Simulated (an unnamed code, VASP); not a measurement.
**Ta4NiO11, level by level in two programs**

```
CELL_PARAMETERS angstrom
5.29285 -0.00032 -0.02518
-0.04190 5.33569 0.02340
-0.47620 -0.07999 7.89609
ATOMIC_POSITIONS crystal
Ta 0.52261 0.46364 0.51843
Ta 0.55532 0.53163 0.98083
Ta 0.02338 0.98832 0.50961
Ta 0.04916 0.02484 0.01689
Ni 0.06538 0.57998 0.26898
O 0.96711 0.93834 0.23892
O 0.21005 0.28324 0.42990
O 0.27287 0.71995 0.06145
O 0.33888 0.23820 0.03682
O 0.30665 0.75341 0.45874
O 0.50103 0.44858 0.74991
O 0.70564 0.16332 0.48732
O 0.73302 0.83358 0.94060
O 0.85284 0.36497 0.07896
O 0.81889 0.65561 0.47584
O 0.07718 0.01239 0.74680
```

The cell was built by a generator and needn't be a form met in nature.

Single points on this cell with VASP 6.6.1 and the unnamed code. Each row is one pair of runs. Alike in all rows: spin: collinear, ferromagnetic start; k mesh: 5 × 5 × 4; smearing: fermi-dirac, width 0.05 eV; VASP's potentials, cutoff: VASP PAW PBE potentials, release 64 (Ta_pv, Ni, O), 520 eV.

| level | unnamed code's potentials, cutoff | gap on the k mesh at the Fermi level (eV), VASP | gap on the k mesh at the Fermi level (eV), the unnamed code | least direct gap on the mesh (eV), VASP | least direct gap on the mesh (eV), the unnamed code | pressure (GPa), VASP | pressure (GPa), the unnamed code |
| --- | --- | --- | --- | --- | --- | --- | --- |
| PBE | unnamed-code PAW earlier set, 1080 eV | 1.30 | 1.35 | 1.39 | 1.43 | 0.8 | 0.1 |
| PBE | PseudoDojo standard (PBE files), 1333 eV | 1.30 | 1.30 | 1.39 | 1.39 | 0.8 | -1.1 |
| PBE | JTH PAW, 2400 eV | 1.30 | 1.33 | 1.39 | 1.42 | 0.8 | 0.6 |

Gap on the k mesh at the fermi level (eV): the two programs differ by at most 0.051; least direct gap on the mesh (eV): the two programs differ by at most 0.047; pressure (GPa): the two programs differ by at most 1.83.

Caveats: spin-orbit coupling is left out, which moves the levels of the heavy elements (some rows); a cell with one magnetic atom can't hold antiferromagnetic order, which such compounds often take (some rows); an odd mesh through Γ misses points on the zone boundary, where band edges often lie (VASP); odd divisions of the mesh miss points on the zone boundary, where band edges often lie, so the gap on the mesh can be too wide (unnamed code).

Wall times: PBE single point in the unnamed code (3 runs), 4.9 to 8.5 min each on 8 threads. They ran on various AMD EPYC and Arm Neoverse processors. Each time covers all that its run computed. The hosts were shared, and the unnamed code was a development build.
